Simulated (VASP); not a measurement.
Computed with PBE GGA, VASP's PBE PAW potentials (set 64) (plane waves; VASP).

A VASP calculation is set up with these files.

File POSCAR:
```
SrTiO3 on Fe
1
    3.9050000000     0.0000000000     0.0000000000
    0.0000000000     3.9050000000     0.0000000000
    0.0000000000     0.0000000000    30.2325000000
Fe Ti O Sr
12 2 6 2
Direct
  0.2510310742   0.7489689258   0.2459770849
  0.2498901940   0.2498901940   0.2939737462
  0.2500574840   0.7499425160   0.3425325095
  0.2489188694   0.2489188694   0.3911978801
  0.2519721110   0.7480278890   0.4372214201
  0.2509923230   0.2509923230   0.4879156813
  0.7489689258   0.2510310742   0.2459770849
  0.7501098060   0.7501098060   0.2939737462
  0.7499425160   0.2500574840   0.3425325095
  0.7510811306   0.7510811306   0.3911978801
  0.7480278890   0.2519721110   0.4372214201
  0.7490076770   0.7490076770   0.4879156813
  0.5000000000   0.5000000000   0.5606749049
  0.5000000000   0.5000000000   0.6926203154
  0.0000000000   0.5000000000   0.5549476143
  0.5000000000   0.0000000000   0.5549476143
  0.0000000000   0.5000000000   0.6886098230
  0.5000000000   0.5000000000   0.6237912599
  0.5000000000   0.0000000000   0.6886098230
  0.5000000000   0.5000000000   0.7560602613
  0.0000000000   0.0000000000   0.6214324857
  0.0000000000   0.0000000000   0.7474632538
```

File KPOINTS:
```
Automatic mesh
0
Gamma
6 6 1
0 0 0
```

**INCAR**
```
NELMIN = 4
ISPIN = 2
ISMEAR = 1   # Methfessel-Paxton
LORBIT = 11   # lm-projected
LDIPOL = .TRUE.
LREAL = Auto   # projection in real space or not
SYMPREC = 1E-4
IDIPOL = 3
SYSTEM = SrTiO3 on Fe
ENCUT = 450   # plane-wave cut-off (eV)
LCHARG = .FALSE.
GGA = PE   # PBE
NELM = 100
PREC = Normal
LWAVE = .FALSE.
EDIFF = 1E-6
MAGMOM = 12*2.5 10*0.0
LVHAR = .TRUE.
DIPOL = 0.5 0.5 0.5
LMAXMIX = 4   # l cut-off of mixed one-centre charges
ALGO = Normal   # blocked Davidson
LASPH = .TRUE.
SIGMA = 0.1   # width (eV)
```

POTCAR, in this order: Fe Ti O Sr_sv (PBE.64 set). Program: vasp_std. Read from the step before: WAVECAR.

The run wrote:

OUTCAR:
```
 ion  position               nearest neighbor table
   1  0.251  0.749  0.246-   2 2.43   8 2.43   2 2.44   8 2.44   7 2.75   7 2.76   7 2.76   7 2.77
                             3 2.92
   2  0.250  0.250  0.294-   1 2.43   7 2.43   1 2.44   7 2.44   3 2.44   9 2.44   9 2.44   3 2.44
                             8 2.76   8 2.76   8 2.76   8 2.76   4 2.94
   3  0.250  0.750  0.343-   4 2.44  10 2.44   8 2.44   2 2.44   8 2.44   2 2.44  10 2.45   4 2.45
                             9 2.76   9 2.76   9 2.76   9 2.76   5 2.86   1 2.92
   4  0.249  0.249  0.391-   5 2.39  11 2.39   5 2.40  11 2.40   9 2.44   3 2.44   9 2.45   3 2.45
                            10 2.75  10 2.76  10 2.76  10 2.77   6 2.92   2 2.94
   5  0.252  0.748  0.437-   4 2.39  10 2.39   4 2.40  10 2.40  12 2.47   6 2.47   6 2.49  12 2.49
                            11 2.74  11 2.76  11 2.76  11 2.78   3 2.86
   6  0.251  0.251  0.488-  15 2.45  16 2.45   5 2.47  11 2.47   5 2.49  11 2.49  13 2.59  12 2.75
                            12 2.76  12 2.76  12 2.77   4 2.92
   7  0.749  0.251  0.246-   2 2.43   8 2.43   2 2.44   8 2.44   1 2.75   1 2.76   1 2.76   1 2.77
                             9 2.92
   8  0.750  0.750  0.294-   1 2.43   7 2.43   1 2.44   7 2.44   3 2.44   9 2.44   9 2.44   3 2.44
                             2 2.76   2 2.76   2 2.76   2 2.76  10 2.94
   9  0.750  0.250  0.343-   4 2.44  10 2.44   8 2.44   2 2.44   8 2.44   2 2.44  10 2.45   4 2.45
                             3 2.76   3 2.76   3 2.76   3 2.76  11 2.86   7 2.92
  10  0.751  0.751  0.391-   5 2.39  11 2.39   5 2.40  11 2.40   9 2.44   3 2.44   9 2.45   3 2.45
                             4 2.75   4 2.76   4 2.76   4 2.77  12 2.92   8 2.94
  11  0.748  0.252  0.437-   4 2.39  10 2.39   4 2.40  10 2.40  12 2.47   6 2.47   6 2.49  12 2.49
                             5 2.74   5 2.76   5 2.76   5 2.78   9 2.86
  12  0.749  0.749  0.488-  15 2.45  16 2.45   5 2.47  11 2.47   5 2.49  11 2.49  13 2.59   6 2.75
                             6 2.76   6 2.76   6 2.77  10 2.92
  13  0.500  0.500  0.561-  18 1.91  16 1.96  15 1.96  16 1.96  15 1.96  12 2.59   6 2.59  21 3.32
                            21 3.32  21 3.32  21 3.32
  14  0.500  0.500  0.693-  20 1.92  19 1.96  17 1.96  19 1.96  17 1.96  18 2.08  22 3.22  22 3.22
                            22 3.22  22 3.22  21 3.50  21 3.50  21 3.50  21 3.50
  15  0.000  0.500  0.555-  13 1.96  13 1.96   6 2.45  12 2.45  21 2.80  21 2.80
  16  0.500  0.000  0.555-  13 1.96  13 1.96   6 2.45  12 2.45  21 2.80  21 2.80
  17  0.000  0.500  0.689-  14 1.96  14 1.96  22 2.64  22 2.64  21 2.82  21 2.82
  18  0.500  0.500  0.624-  13 1.91  14 2.08  21 2.76  21 2.76  21 2.76  21 2.76
  19  0.500  0.000  0.689-  14 1.96  14 1.96  22 2.64  22 2.64  21 2.82  21 2.82
  20  0.500  0.500  0.756-  14 1.92  22 2.77  22 2.77  22 2.77  22 2.77
  21  0.000  0.000  0.621-  18 2.76  18 2.76  18 2.76  18 2.76  16 2.80  16 2.80  15 2.80  15 2.80
                            17 2.82  17 2.82  19 2.82  19 2.82  13 3.32  13 3.32  13 3.32  13 3.32
  22  0.000  0.000  0.747-  17 2.64  19 2.64  17 2.64  19 2.64  20 2.77  20 2.77  20 2.77  20 2.77
                            14 3.22  14 3.22  14 3.22  14 3.22  21 3.81
  LATTYP: Found a simple tetragonal cell.
 ALAT       =     3.9050000000
 C/A-ratio  =     7.7419974392
 Subroutine PRICEL returns:
 Original cell was already a primitive cell.
 Subroutine GETGRP returns: Found  4 space group operations
The static configuration has the point symmetry C_2v.
The dynamic configuration has the point symmetry C_2v.
The overall configuration has the point symmetry C_2v.
 Subroutine INISYM returns: Found  4 space group operations
 Subroutine IBZKPT returns following result:
 Found     13 irreducible k-points:

 Following reciprocal coordinates:
            Coordinates               Weight
  0.000000  0.000000  0.000000      1.000000
  0.166667  0.000000  0.000000      4.000000
  0.333333  0.000000  0.000000      4.000000
  0.500000  0.000000  0.000000      2.000000
  0.166667  0.166667  0.000000      2.000000
 -0.166667  0.166667  0.000000      2.000000
  0.333333  0.166667  0.000000      4.000000
 -0.166667  0.333333  0.000000      4.000000
  0.500000  0.166667  0.000000      4.000000
  0.333333  0.333333  0.000000      2.000000
 -0.333333  0.333333  0.000000      2.000000
  0.500000  0.333333  0.000000      4.000000
  0.500000  0.500000  0.000000      1.000000
   k-points           NKPTS =     13   k-points in BZ     NKDIM =     13   number of bands    NBANDS=    111
   number of dos      NEDOS =    301   number of ions     NIONS =     22
   total plane-waves  NPLWV =  64000
   dimension x,y,z NGX =    20 NGY =   20 NGZ =  160
   dimension x,y,z NGXF=    40 NGYF=   40 NGZF=  320
   ions per type =              12   2   6   2
   PREC   = normal    normal or accurate (medium, high low for compatibility)
   ISTART =      1    job   : 0-new  1-cont  2-samecut
...
```

OSZICAR:
```
       N       E                     dE             d eps       ncg     rms          rms(c)
DAV:   1    -0.172591428906E+03   -0.17259E+03   -0.12870E+00 10491   0.693E+00    0.358E+00
DAV:   2    -0.221218072134E+03   -0.48627E+02   -0.32575E+01  9402   0.666E+01    0.839E+01
DAV:   3    -0.172908278334E+03    0.48310E+02   -0.46076E+01 10201   0.384E+01    0.130E+01
DAV:   4    -0.172278160603E+03    0.63012E+00   -0.30913E+00  9821   0.168E+01    0.488E+00
DAV:   5    -0.172304349256E+03   -0.26189E-01   -0.76102E-01  8571   0.815E+00    0.428E+00
DAV:   6    -0.172231876572E+03    0.72473E-01   -0.25891E-01  8635   0.599E+00    0.153E+00
DAV:   7    -0.172239432352E+03   -0.75558E-02   -0.67392E-02  8315   0.226E+00    0.970E-01
DAV:   8    -0.172233808022E+03    0.56243E-02   -0.22621E-02  8472   0.155E+00    0.126E+00
DAV:   9    -0.172229379938E+03    0.44281E-02   -0.73103E-03  8141   0.102E+00    0.903E-01
DAV:  10    -0.172227175417E+03    0.22045E-02   -0.19536E-03  8172   0.480E-01    0.770E-01
DAV:  11    -0.172225006576E+03    0.21688E-02   -0.88277E-04  8793   0.391E-01    0.740E-01
DAV:  12    -0.172224398837E+03    0.60774E-03   -0.13501E-03  9298   0.383E-01    0.589E-01
DAV:  13    -0.172229037539E+03   -0.46387E-02   -0.14681E-03  8048   0.214E-01    0.566E-01
DAV:  14    -0.172232616368E+03   -0.35788E-02   -0.81699E-04  8815   0.314E-01    0.516E-01
DAV:  15    -0.172235708232E+03   -0.30919E-02   -0.74270E-04  8536   0.270E-01    0.435E-01
DAV:  16    -0.172238906949E+03   -0.31987E-02   -0.30077E-04  8111   0.108E-01    0.435E-01
DAV:  17    -0.172243680505E+03   -0.47736E-02   -0.12867E-03  8401   0.244E-01    0.299E-01
DAV:  18    -0.172245184144E+03   -0.15036E-02   -0.36184E-04  7728   0.804E-02    0.284E-01
DAV:  19    -0.172246562508E+03   -0.13784E-02   -0.18777E-04  8608   0.907E-02    0.256E-01
DAV:  20    -0.172246406189E+03    0.15632E-03   -0.76451E-04  8514   0.105E-01    0.228E-01
DAV:  21    -0.172246420443E+03   -0.14254E-04   -0.79073E-05  7157   0.322E-02    0.229E-01
DAV:  22    -0.172246402280E+03    0.18163E-04   -0.47407E-06  6777   0.854E-03    0.231E-01
DAV:  23    -0.172246461984E+03   -0.59704E-04   -0.74978E-06  6591   0.122E-02    0.227E-01
DAV:  24    -0.172246385905E+03    0.76078E-04   -0.49241E-06  5984   0.181E-02    0.235E-01
DAV:  25    -0.172246649524E+03   -0.26362E-03   -0.89175E-05  8594   0.707E-02    0.209E-01
DAV:  26    -0.172246809167E+03   -0.15964E-03   -0.14030E-04  8673   0.707E-02    0.197E-01
DAV:  27    -0.172246724519E+03    0.84647E-04   -0.49230E-05  7571   0.283E-02    0.187E-01
DAV:  28    -0.172246595126E+03    0.12939E-03   -0.44828E-05  8353   0.455E-02    0.159E-01
DAV:  29    -0.172246288000E+03    0.30713E-03   -0.18089E-04  8977   0.667E-02    0.113E-01
DAV:  30    -0.172246184326E+03    0.10367E-03   -0.10132E-04  8372   0.530E-02    0.829E-02
DAV:  31    -0.172246219137E+03   -0.34811E-04   -0.57326E-05  8825   0.548E-02    0.750E-02
DAV:  32    -0.172246302248E+03   -0.83111E-04   -0.41128E-05  7556   0.322E-02    0.526E-02
DAV:  33    -0.172246487898E+03   -0.18565E-03   -0.72986E-05  7945   0.292E-02    0.320E-02
DAV:  34    -0.172246583538E+03   -0.95640E-04   -0.32251E-05  7328   0.231E-02    0.187E-02
DAV:  35    -0.172246597206E+03   -0.13668E-04   -0.83756E-06  7654   0.208E-02    0.122E-02
DAV:  36    -0.172246621652E+03   -0.24446E-04   -0.32805E-06  6059   0.995E-03    0.102E-02
DAV:  37    -0.172246661361E+03   -0.39708E-04   -0.14606E-06  4720   0.558E-03    0.832E-03
DAV:  38    -0.172246652952E+03    0.84085E-05   -0.82026E-07  4350   0.638E-03    0.573E-03
DAV:  39    -0.172246662459E+03   -0.95071E-05   -0.28086E-07  3887   0.281E-03    0.567E-03
DAV:  40    -0.172246704818E+03   -0.42359E-04   -0.67409E-07  4526   0.258E-03    0.662E-03
DAV:  41    -0.172246731496E+03   -0.26678E-04   -0.37026E-07  4378   0.217E-03    0.648E-03
DAV:  42    -0.172246742341E+03   -0.10846E-04   -0.15424E-07  4010   0.188E-03    0.545E-03
DAV:  43    -0.172246763130E+03   -0.20789E-04   -0.34064E-07  4404   0.202E-03    0.449E-03
DAV:  44    -0.172246778559E+03   -0.15429E-04   -0.26378E-07  4223   0.170E-03    0.392E-03
DAV:  45    -0.172246787163E+03   -0.86034E-05   -0.17919E-07  4129   0.215E-03    0.268E-03
DAV:  46    -0.172246803116E+03   -0.15953E-04   -0.63454E-07  4575   0.247E-03    0.131E-03
DAV:  47    -0.172246807172E+03   -0.40557E-05   -0.18429E-07  4272   0.144E-03    0.945E-04
DAV:  48    -0.172246808360E+03   -0.11881E-05   -0.51849E-08  3859   0.966E-04    0.810E-04
DAV:  49    -0.172246809166E+03   -0.80672E-06   -0.29607E-08  3779   0.635E-04
   1 F= -.17224681E+03 E0= -.17224650E+03  d E =-.938174E-03  mag=    29.9859
```

OUTCAR:
```
------------------------ aborting loop because EDIFF is reached ----------------------------------------
  FORCE on cell =-STRESS in cart. coord.  units (eV):
  Direction    XX          YY          ZZ          XY          YZ          ZX
  --------------------------------------------------------------------------------------
  Total        4.3720546      4.3720546      2.2281926      2.1848964      0.0000000      0.0000000
  in kB       15.1942763     15.1942763      7.7436759      7.5932078      0.0000000      0.0000000
  external PRESSURE =      12.7107429 kB  Pullay stress =       0.0000000 kB
  volume of cell :      461.02
      direct lattice vectors                 reciprocal lattice vectors
     3.905000000  0.000000000  0.000000000     0.256081946  0.000000000  0.000000000
     0.000000000  3.905000000  0.000000000     0.000000000  0.256081946  0.000000000
     0.000000000  0.000000000 30.232500000     0.000000000  0.000000000  0.033076987
 POSITION                                       TOTAL-FORCE (eV/Angst)
 -----------------------------------------------------------------------------------
      0.98028      2.92472      7.43650        -0.015264      0.015264     -0.168416
      0.97582      0.97582      8.88756        -0.005688     -0.005688      0.039976
      0.97647      2.92853     10.35561         0.008430     -0.008430     -0.043293
      0.97203      0.97203     11.82689         0.001336      0.001336     -0.233964
      0.98395      2.92105     13.21830        -0.051804      0.051804      0.370300
      0.98013      0.98013     14.75091         0.008509      0.008509      0.161620
      2.92472      0.98028      7.43650         0.015264     -0.015264     -0.168416
      2.92918      2.92918      8.88756         0.005688      0.005688      0.039976
      2.92853      0.97647     10.35561        -0.008430      0.008430     -0.043293
      2.93297      2.93297     11.82689        -0.001336     -0.001336     -0.233964
      2.92105      0.98395     13.21830         0.051804     -0.051804      0.370300
      2.92487      2.92487     14.75091        -0.008509     -0.008509      0.161620
      1.95250      1.95250     16.95060         0.000000      0.000000      0.081751
      1.95250      1.95250     20.93964         0.000000      0.000000     -0.398015
      0.00000      1.95250     16.77745         0.000000      0.000000     -0.261946
      1.95250      0.00000     16.77745         0.000000      0.000000     -0.261946
      0.00000      1.95250     20.81840         0.000000      0.000000      0.258001
      1.95250      1.95250     18.85877         0.000000      0.000000     -0.121920
      1.95250      0.00000     20.81840         0.000000      0.000000      0.258001
      1.95250      1.95250     22.85759         0.000000      0.000000      0.096694
      0.00000      0.00000     18.78746         0.000000      0.000000      0.077559
      0.00000      0.00000     22.59768         0.000000      0.000000      0.019373
 -----------------------------------------------------------------------------------
    total drift:                                0.000000      0.000000      0.010078
  FREE ENERGIE OF THE ION-ELECTRON SYSTEM (eV)
  ---------------------------------------------------
  free  energy   TOTEN  =      -172.2468091664 eV

  energy  without entropy=     -172.2458709921  energy(sigma->0) =     -172.24649644

 total charge

# of ion       s       p       d       tot
------------------------------------------
    1        0.463   0.353   6.153   6.969
    2        0.494   0.548   6.282   7.324
    3        0.496   0.557   6.246   7.299
    4        0.503   0.570   6.282   7.355
    5        0.498   0.554   6.273   7.325
    6        0.429   0.379   6.188   6.995
    7        0.463   0.353   6.153   6.969
    8        0.494   0.548   6.282   7.324
    9        0.496   0.557   6.246   7.299
   10        0.503   0.570   6.282   7.355
   11        0.498   0.554   6.273   7.325
   12        0.429   0.379   6.188   6.995
   13        0.570   1.053   2.749   4.372
   14        0.575   1.092   2.718   4.386
   15        1.579   3.441   0.000   5.021
   16        1.579   3.441   0.000   5.021
   17        1.576   3.487   0.000   5.063
   18        1.575   3.463   0.000   5.038
   19        1.576   3.487   0.000   5.063
   20        1.572   3.399   0.000   4.971
   21        1.997   5.787   0.191   7.975
   22        2.002   5.779   0.214   7.994
--------------------------------------------------
tot         20.367  40.351  80.720 141.438

 magnetization (x)

# of ion       s       p       d       tot
------------------------------------------
    1        0.010   0.001   2.928   2.939
    2       -0.018  -0.057   2.396   2.320
    3       -0.011  -0.057   2.436   2.369
    4       -0.015  -0.058   2.249   2.176
    5       -0.015  -0.058   2.371   2.298
    6       -0.002  -0.021   2.809   2.786
    7        0.010   0.001   2.928   2.939
    8       -0.018  -0.057   2.396   2.320
    9       -0.011  -0.057   2.436   2.369
   10       -0.015  -0.058   2.249   2.176
   11       -0.015  -0.058   2.371   2.298
   12       -0.002  -0.021   2.809   2.786
   13       -0.006  -0.030  -0.164  -0.200
   14       -0.001  -0.004  -0.074  -0.078
   15        0.004   0.040   0.000   0.044
   16        0.004   0.040   0.000   0.044
   17        0.000   0.002   0.000   0.002
   18       -0.000   0.001   0.000   0.001
   19        0.000   0.002   0.000   0.002
   20       -0.000   0.000   0.000   0.000
   21        0.000   0.001   0.001   0.002
   22        0.000   0.000  -0.001  -0.001
--------------------------------------------------
tot         -0.099  -0.447  30.140  29.594
```
(Selected blocks of OUTCAR.)

**OUTCAR**
```
 val. band max:        1.9272407743   @ k =   0.1667   0.0000   0.0000

 cond. band min:       1.9367490809   @ k =  -0.1667   0.1667   0.0000


 Fermi energy:         1.9281974027

 spin component 1

 k-point     1 :       0.0000    0.0000    0.0000
  band No.  band energies     occupation
      1     -34.0012      1.00000
      2     -33.3332      1.00000
      3     -18.1579      1.00000
      4     -17.6532      1.00000
      5     -16.9589      1.00000
      6     -16.7637      1.00000
      7     -16.7194      1.00000
      8     -16.3057      1.00000
      9     -15.9063      1.00000
     10     -15.9055      1.00000
     11     -15.7275      1.00000
     12     -15.2965      1.00000
     13     -15.2956      1.00000
     14     -15.0146      1.00000
     15      -6.3104      1.00000
     16      -5.3086      1.00000
     17      -4.1353      1.00000
     18      -3.8727      1.00000
     19      -3.4531      1.00000
     20      -3.3812      1.00000
     21      -3.3542      1.00000
     22      -3.1474      1.00000
     23      -3.1221      1.00000
     24      -2.9733      1.00000
     25      -2.8805      1.00000
     26      -2.8748      1.00000
     27      -2.8725      1.00000
     28      -2.8569      1.00000
     29      -2.7012      1.00000
     30      -2.6774      1.00000
     31      -2.4814      1.00000
     32      -2.3092      1.00000
     33      -2.3071      1.00000
     34      -2.2192      1.00000
     35      -2.2141      1.00000
     36      -2.1933      1.00000
     37      -2.1603      1.00000
     38      -1.8842      1.00000
     39      -1.8809      1.00000
     40      -1.8202      1.00000
     41      -1.7884      1.00000
     42      -1.7871      1.00000
     43      -1.7445      1.00000
     44      -1.7260      1.00000
     45      -1.7247      1.00000
     46      -1.6622      1.00000
     47      -1.5692      1.00000
     48      -1.5676      1.00000
     49      -1.4918      1.00000
...
```

This is a single-point run: the electronic steps converged, but the atoms were held fixed, and forces of up to 0.40 eV/Å remain.  At this cut-off the stress carries a Pulay error, which pulls relaxed volumes low. The moments were started parallel, and other spin orders were not tried in this run.

The cell is a stack of two materials on one in-plane lattice, that of SrTiO3, so the bcc iron is compressed in the plane. At the contact each iron atom sits between two oxygens, 2.45 Å from both, rather than on top of one. Other lateral placements were not tried in this run, and they can change the bonding and moments at the interface.
